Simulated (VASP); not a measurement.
Method: optB86b-vdW, VASP's PBE PAW potentials (set 64) (plane waves; VASP).

VASP input:

File KPOINTS:
```
k-points along high-symmetry lines
10
Line-mode
Reciprocal
  0.000000   0.000000   0.000000 ! GAMMA
  0.000000   0.500000   0.000000 ! M

  0.000000   0.500000   0.000000 ! M
 -0.333333   0.666667   0.000000 ! K

 -0.333333   0.666667   0.000000 ! K
  0.000000   0.000000   0.000000 ! GAMMA

  0.000000   0.000000   0.000000 ! GAMMA
  0.000000   0.000000   0.500000 ! A

  0.000000   0.000000   0.500000 ! A
  0.000000   0.500000   0.500000 ! L

  0.000000   0.500000   0.500000 ! L
 -0.333333   0.666667   0.500000 ! H

 -0.333333   0.666667   0.500000 ! H
  0.000000   0.000000   0.500000 ! A

  0.000000   0.500000   0.500000 ! L
  0.000000   0.500000   0.000000 ! M

 -0.333333   0.666667   0.500000 ! H
 -0.333333   0.666667   0.000000 ! K
```

### INCAR
```
SYSTEM = AlB2
PREC = Accurate
ENCUT = 520
EDIFF = 1E-7
NELM = 100
ALGO = Normal
LREAL = .FALSE.
LASPH = .TRUE.
ISMEAR = 0
SIGMA = 0.05
GGA = MK
PARAM1 = 0.1234
PARAM2 = 1.0
LUSE_VDW = .TRUE.
AGGAC = 0.0
LWAVE = .FALSE.
LCHARG = .FALSE.
LORBIT = 11
ICHARG = 11
```

**POSCAR**
```
AlB2
1
    1.5027466495    -2.6028330846    -0.0000000000
    1.5027466495     2.6028330846    -0.0000000000
   -0.0000000000    -0.0000000000     3.2894009837
Al B
1 2
Direct
  0.0000000000   0.0000000000   0.0000000000
  0.3333330000   0.6666670000   0.5000000000
  0.6666670000   0.3333330000   0.5000000000
```

POTCAR, in this order: Al B (PBE.64 set). Program: vasp_std. Read from the step before: CHGCAR.

The run wrote:

OSZICAR:
```
       N       E                     dE             d eps       ncg     rms          rms(c)
DAV:   1     0.936117862590E+01    0.93612E+01   -0.37375E+03  1464   0.865E+02
DAV:   2    -0.134123106203E+02   -0.22773E+02   -0.21396E+02  2024   0.113E+02
DAV:   3    -0.137191203075E+02   -0.30681E+00   -0.30507E+00  1936   0.157E+01
DAV:   4    -0.137201030471E+02   -0.98274E-03   -0.98255E-03  2160   0.766E-01
DAV:   5    -0.137201068713E+02   -0.38243E-05   -0.38250E-05  2016   0.327E-02
DAV:   6    -0.137201069144E+02   -0.43069E-07   -0.41961E-07  2184   0.284E-03
   1 F= -.13720107E+02 E0= -.13719531E+02  d E =-.115246E-02
```

File OUTCAR:
```
 val. band max:        9.4479117136   @ k =   0.0000   0.1111   0.0000

 cond. band min:       9.5270790355   @ k =  -0.0741   0.1481   0.0000



 k-point     1 :       0.0000    0.0000    0.0000
  band No.  band energies     occupation
      1      -5.7196      2.00000
      2       4.7510      2.00000
      3       8.4033      2.00000
      4       8.4034      2.00000
      5       9.2488      2.00000
      6      13.4316      0.00000
      7      13.4317      0.00000
      8      16.9782      0.00000

 k-point     2 :       0.0000    0.0556    0.0000
  band No.  band energies     occupation
      1      -5.6619      2.00000
      2       4.8100      2.00000
      3       8.0647      2.00000
      4       8.2222      2.00000
      5       9.2967      2.00000
      6      13.3912      0.00000
      7      13.7242      0.00000
      8      17.0740      0.00000

 k-point     3 :       0.0000    0.1111    0.0000
  band No.  band energies     occupation
      1      -5.4890      2.00000
      2       4.9869      2.00000
      3       7.1893      2.00000
      4       7.7805      2.00000
      5       9.4479      1.91838
      6      13.2322      0.00000
      7      14.4968      0.00000
      8      17.3164      0.00000

 k-point     4 :       0.0000    0.1667    0.0000
  band No.  band energies     occupation
      1      -5.2015      2.00000
      2       5.2803      2.00000
      3       6.0277      2.00000
      4       7.2436      2.00000
      5       9.7015      0.00000
      6      12.9622      0.00000
      7      15.5716      0.00000
      8      17.4281      0.00000

 k-point     5 :       0.0000    0.2222    0.0000
  band No.  band energies     occupation
      1      -4.8004      2.00000
      2       4.7541      2.00000
      3       5.6880      2.00000
      4       6.7166      2.00000
      5      10.0502      0.00000
      6      12.6531      0.00000
      7      16.1882      0.00000
      8      16.8145      0.00000
...
```

The density is held fixed in this step, so its total energy and stress have no physical meaning.

The compound is AlB2 in the AlB2 type structure. It was relaxed first. The electron count is odd and the run is not spin-polarised, which forces a metal.
